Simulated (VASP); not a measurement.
Wanted: the native input for a VASP 6.6.1 run.

```
Task                   : relaxation of cell and atoms
Functional             : PBE
Potentials or basis    : VASP PAW PBE potentials, release 64 (B, P, Ga_d, N)
Cutoff                 : 600 eV
k mesh                 : 7 × 5 × 1
Occupations            : gaussian, width 0.05 eV
Spin                   : no spin polarisation
Further INCAR settings : ALGO = Fast; EDIFF = 1e-07; IBRION = 2; EDIFFG = -0.02; NSW = 60; ISIF = 3
```

The structure of GaBPN (an interface model) lies in POSCAR:

```
GaBPN
1.0
    3.1869311255      0.0000000000      0.0000000000
    0.0000000000      4.5070012200      0.0000000000
    0.0000000000      0.0000000000     25.6524295754
B P Ga N
8 8 8 8
Direct
    0.0000000000      0.0000000000      0.0000000000
    0.5000000000      0.5000000000      0.0628824700
    0.0000000000      0.0000000000      0.1257649401
    0.5000000000      0.5000000000      0.1886474101
    0.0000000000      0.0000000000      0.2515298802
    0.5000000000      0.5000000000      0.3144123502
    0.0000000000      0.0000000000      0.3772948202
    0.5000000000      0.5000000000      0.4401772903
    0.0000000000      0.2500000000      0.0628824700
    0.5000000000      0.7500000000      0.0000000000
    0.0000000000      0.2500000000      0.1886474101
    0.5000000000      0.7500000000      0.1257649401
    0.0000000000      0.2500000000      0.3144123502
    0.5000000000      0.7500000000      0.2515298802
    0.0000000000      0.2500000000      0.4401772903
    0.5000000000      0.7500000000      0.3772948202
    0.0000000000      0.0000000000      0.5030597603
    0.5000000000      0.5000000000      0.5651772903
    0.0000000000      0.0000000000      0.6272948202
    0.5000000000      0.5000000000      0.6894123502
    0.0000000000      0.0000000000      0.7515298802
    0.5000000000      0.5000000000      0.8136474101
    0.0000000000      0.0000000000      0.8757649401
    0.5000000000      0.5000000000      0.9378824700
    0.0000000000      0.2500000000      0.5651772903
    0.5000000000      0.7500000000      0.5030597603
    0.0000000000      0.2500000000      0.6894123502
    0.5000000000      0.7500000000      0.6272948202
    0.0000000000      0.2500000000      0.8136474101
    0.5000000000      0.7500000000      0.7515298802
    0.0000000000      0.2500000000      0.9378824700
    0.5000000000      0.7500000000      0.8757649401
```

These files were run (other wordings do the same):

INCAR

```
PREC = Accurate ; ENCUT = 600
EDIFF = 1E-7 ; ISMEAR = 0
SIGMA = 0.05 ; LREAL = F
LASPH = T ; NELM = 80
ALGO = Fast ; ISIF = 3
LWAVE = F ; LCHARG = F
GGA = PE ; IBRION = 2
NSW = 60 ; EDIFFG = -0.02
LATTICE_CONSTRAINTS = .FALSE. .FALSE. .TRUE. ; KPAR = 8
```

KPOINTS

```
Automatic mesh
0
Gamma
  7 5 1
```

Potentials or basis: VASP PAW PBE potentials, release 64 (B, P, Ga_d, N).

Command:

```bash
$ cat potpaw_PBE.64/B/POTCAR potpaw_PBE.64/P/POTCAR potpaw_PBE.64/Ga_d/POTCAR potpaw_PBE.64/N/POTCAR > POTCAR
$ mpirun -np 8 vasp_std > vasp.out
```

Results of the run:

* Relaxed volume: 11.59 Å³/atom
* Relaxed cell: a = 3.187 Å, b = 4.507 Å, c = 25.823 Å, α = 90.00°, β = 90.00°, γ = 90.00°
* Space group after relaxing (to 0.05 Å): Pmn2_1 (No. 31)
* Energy gained by relaxing: 108.7 meV/atom
* Ionic steps: 32
* Pressure after relaxing: 3.0 GPa
* Largest force after relaxing: 0.018 eV/Å
* Band gap on the k mesh: 0.69 eV, direct

Run time: 110 min on 8 MPI ranks on Intel(R) Xeon(R) Platinum 8488C (Sapphire Rapids), on a shared host, peak memory 0.91 GiB a rank.
